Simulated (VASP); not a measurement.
A convergence study with VASP on Zn (hcp): a few settings are varied, all else stays as given below, so the limit is that of these other settings. The cell's lengths are 1 % over those of the tabulated start and one atom is moved, so it is off equilibrium.

```xyz
2
Lattice="1.3433 -2.3267 0.0000 1.3433 2.3267 0.0000 0.0000 0.0000 4.9995" Properties=species:S:1:pos:R:3 pbc="T T T"
Zn     1.3433     0.7756     1.2499
Zn     1.4039    -0.7756     3.7496
```

Computed with PBE GGA, VASP's PBE PAW potentials (set 64) (plane waves; VASP 6.6.1). The last row used: 900 eV cut-off, 13×13×6 Γ-centred mesh, first-order Methfessel-Paxton smearing of 0.10 eV, potentials Zn_sv_GW.

Energies of different potentials or hybrids have different zeros.

| setting | E (eV/atom) | pressure (GPa) | largest force (eV/Å) | plane waves |
|---|---|---|---|---|
| ENCUT = 300, POTCAR Zn | -1.1131 | -2.12 | 0.030 | 378 |
| ENCUT = 400, POTCAR Zn | -1.1111 | -2.57 | 0.030 | 592 |
| ENCUT = 520, POTCAR Zn | -1.1119 | -1.98 | 0.030 | 858 |
| ENCUT = 700, POTCAR Zn | -1.1116 | -2.00 | 0.029 | 1328 |
| ENCUT = 900, POTCAR Zn | -1.1115 | -1.99 | 0.030 | 1956 |
| ENCUT = 300, POTCAR Zn_GW | -1.0747 | -14.42 | 0.029 | 378 |
| ENCUT = 400, POTCAR Zn_GW | -1.1066 | -2.50 | 0.030 | 592 |
| ENCUT = 520, POTCAR Zn_GW | -1.1106 | -2.61 | 0.030 | 858 |
| ENCUT = 700, POTCAR Zn_GW | -1.1113 | -2.24 | 0.029 | 1328 |
| ENCUT = 900, POTCAR Zn_GW | -1.1115 | -2.17 | 0.030 | 1956 |
| ENCUT = 300, POTCAR Zn_sv_GW | 2.0651 | -501.70 | 0.204 | 378 |
| ENCUT = 400, POTCAR Zn_sv_GW | -1.1124 | -9.31 | 0.033 | 592 |
| ENCUT = 520, POTCAR Zn_sv_GW | -1.1327 | -5.06 | 0.030 | 858 |
| ENCUT = 700, POTCAR Zn_sv_GW | -1.1458 | -2.80 | 0.029 | 1328 |
| ENCUT = 900, POTCAR Zn_sv_GW | -1.1469 | -2.43 | 0.029 | 1956 |

Left out are rungs that failed or repeat a setting and relaxations that didn't move; long series are thinned to 24 rows.

The compound is Zn in the hcp structure. The cell was not relaxed at this level, it is distorted from the ideal structure.
